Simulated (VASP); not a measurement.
```
MgI2
1.0
    2.11650    -3.66588     0.00000
    2.11650     3.66588     0.00000
    0.00000     0.00000     6.99720
Mg I
1 2
Cartesian
  0.00000   0.00000   0.00000
  2.11650   1.22196   1.69332
  2.11650  -1.22196   5.30388
```

The base run (VASP): PBE GGA, plane waves, VASP's PBE PAW potentials (set 64). Run with 400 eV cut-off, 6×6×3 Γ-centred mesh, Gaussian smearing of 0.050 eV, potentials Mg I.

One setting is varied; ΔE counts from the base run. The base run took about 9 core-seconds. The timings are rough (shared machines, no repeats); factors under 2 mean little.

Pressures at a finite cut-off, here 400 eV, hold a Pulay part, which wasn't tested here.

```json
[
 {"setting": "SYMPREC = 1E-3", "cost over the base run": "within a factor of 2", "electronic steps": "12", "ΔE (meV/atom)": "0.0", "pressure (GPa)": "-0.44"},
 {"setting": "ISYM = 1", "cost over the base run": "within a factor of 2", "electronic steps": "12", "ΔE (meV/atom)": "0.0", "pressure (GPa)": "-0.44"},
 {"setting": "base run", "cost over the base run": "reference", "electronic steps": "12", "ΔE (meV/atom)": "0.0", "pressure (GPa)": "-0.44"},
 {"setting": "ISYM = 0", "cost over the base run": "within a factor of 2", "electronic steps": "12", "ΔE (meV/atom)": "0.0", "pressure (GPa)": "-0.44"},
 {"setting": "ISYM = -1", "cost over the base run": "(withheld)", "electronic steps": "12", "ΔE (meV/atom)": "0.0", "pressure (GPa)": "-0.44"}
]
```

Task: Some entries are withheld; supply them.

Result: 
- ISYM = -1, cost over the base run: about 4 times

Left out are runs that failed, have no time on record or changed the cell.

The compound is MgI2 in the 1T layered structure. The cell was not relaxed at this level.
